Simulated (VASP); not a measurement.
Set up this calculation in VASP 6.6.1, as the native input.

```yaml
Task: single point
Functional: PBE
Potentials_or_basis: VASP PAW PBE potentials, release 64 (Pb_d, Sr_sv)
Cutoff: 520 eV
k_mesh: 3 × 3 × 1
Occupations: fermi-dirac, width 0.05 eV
Spin: no spin polarisation
Dipole_correction: no
Further_INCAR_settings: ALGO = Fast; EDIFF = 1e-06; NBANDS = 58
```

The structure of SrPb lies in POSCAR:

```
SrPb
1.0
    5.0241800000      0.0000000000      0.0000000000
    2.8577600000      6.2280570000      0.0000000000
    0.0000000000      0.0000000000     17.5342410000
Pb Sr
4 4
Direct
    0.4679913631      0.1339682665      0.1824638432
    0.5141847818      0.1011103463      0.4678864628
    0.6302406739      0.8408625676      0.0547276612
    0.6060021578      0.8234173194      0.3111388169
    0.1799374331      0.6965294312      0.2045856447
    0.1511788015      0.6208332711      0.4455920847
    0.8301158674      0.3037128594      0.0617060642
    0.8637687997      0.2585098370      0.3222406946
```

The cell was built by a generator and needn't be a form met in nature.

These files were run (other wordings do the same):

INCAR

```
  PREC = Accurate
  ENCUT = 520
  EDIFF = 1E-6
  ISMEAR = -1
  SIGMA = 0.05
  LREAL = F
  LASPH = T
  NELM = 100
  ALGO = Fast
  ISIF = 2
  LWAVE = F
  LCHARG = F
  GGA = PE
  NBANDS = 58
```

KPOINTS

```
Automatic mesh
0
Gamma
  3 3 1
```

Potentials or basis: VASP PAW PBE potentials, release 64 (Pb_d, Sr_sv).

The run is started by

```bash
$ cat potpaw_PBE.64/Pb_d/POTCAR potpaw_PBE.64/Sr_sv/POTCAR > POTCAR
$ mpirun -np 1 vasp_std > vasp.out
```

Results of the run:

- Largest force: 1.379 eV/Å
- Band gap on the k mesh: none (metal or under the smearing width)

Caveat: the k mesh is coarse (spacing up to 0.46 Å⁻¹), so the values aren't converged.

It took 12 min on 1 thread of Intel(R) Xeon(R) 6975P-C (Granite Rapids) (shared host), peak memory 0.68 GiB.
